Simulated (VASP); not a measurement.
Input:

```
Re
1.0
    1.38613    -2.40084     0.00000
    1.38613     2.40084     0.00000
    0.00000     0.00000     4.48563
Re
2
Direct
  0.33333   0.66667   0.25000
  0.66667   0.33333   0.75000
```

Level of theory: PBE GGA, VASP's PBE PAW potentials (set 64) (plane waves; VASP). Numerical set-up: 480 eV cut-off, 18×18×10 Γ-centred mesh, first-order Methfessel-Paxton smearing of 0.10 eV, potentials Re.

Each row applies one change to this cell, which was relaxed at other settings and keeps the small stress of the first row; at a fixed cut-off the stress holds a Pulay part, so it need not integrate to ΔE exactly. Stress is in GPa, positive when the cell is compressed.

| change | ΔE (meV/atom) | σxx | σyy | σzz | largest shear component, with its sign (GPa) | largest force (eV/Å) |
|---|---|---|---|---|---|---|
| none | 0.0 | 0.22 | 0.22 | -0.31 | 0.00 | 0.000 |
| biaxial strain of -0.5 % in the xy plane | 2.4 | 4.83 | 4.83 | 1.94 | 0.00 | 0.000 |
| biaxial strain of +1.0 % in the xy plane | 7.6 | -8.22 | -8.22 | -4.58 | 0.00 | 0.000 |
| biaxial strain of -1.0 % in the xy plane | 9.1 | 9.74 | 9.74 | 4.22 | 0.00 | 0.000 |
| biaxial strain of +1.5 % in the xy plane | 17.1 | -11.98 | -11.98 | -6.76 | 0.00 | 0.000 |
| biaxial strain of -1.5 % in the xy plane | … | … | … | … | … | … |
| biaxial strain of +2.0 % in the xy plane | 30.1 | -15.48 | -15.48 | -8.92 | 0.00 | 0.000 |
| biaxial strain of -2.0 % in the xy plane | 36.8 | 20.45 | 20.45 | 9.12 | 0.00 | 0.000 |
| biaxial strain of +2.5 % in the xy plane | 46.4 | -18.77 | -18.77 | -10.96 | 0.00 | 0.000 |
| biaxial strain of -2.5 % in the xy plane | 58.1 | 26.36 | 26.36 | 11.74 | 0.00 | 0.000 |
| biaxial strain of +3.0 % in the xy plane | 65.8 | -21.84 | -21.84 | -12.95 | 0.00 | 0.000 |
| biaxial strain of -3.0 % in the xy plane | … | … | … | … | … | … |

### Question
Some entries are withheld; supply them.

### Answer

- biaxial strain of -3.0 % in the xy plane, ΔE (meV/atom): 84.8
- biaxial strain of -3.0 % in the xy plane, σxx: 32.59
- biaxial strain of -3.0 % in the xy plane, σyy: 32.59
- biaxial strain of -3.0 % in the xy plane, σzz: 14.27
- biaxial strain of -3.0 % in the xy plane, largest shear component, with its sign (GPa): 0.00
- biaxial strain of -3.0 % in the xy plane, largest force (eV/Å): 0.000
- biaxial strain of -1.5 % in the xy plane, ΔE (meV/atom): 20.7
- biaxial strain of -1.5 % in the xy plane, σxx: 15.06
- biaxial strain of -1.5 % in the xy plane, σyy: 15.06
- biaxial strain of -1.5 % in the xy plane, σzz: 6.62
- biaxial strain of -1.5 % in the xy plane, largest shear component, with its sign (GPa): 0.00
- biaxial strain of -1.5 % in the xy plane, largest force (eV/Å): 0.000

Failed runs are left out, and for metals the shear rows, which the mesh's noise covers.

The compound is Re in the hcp structure.
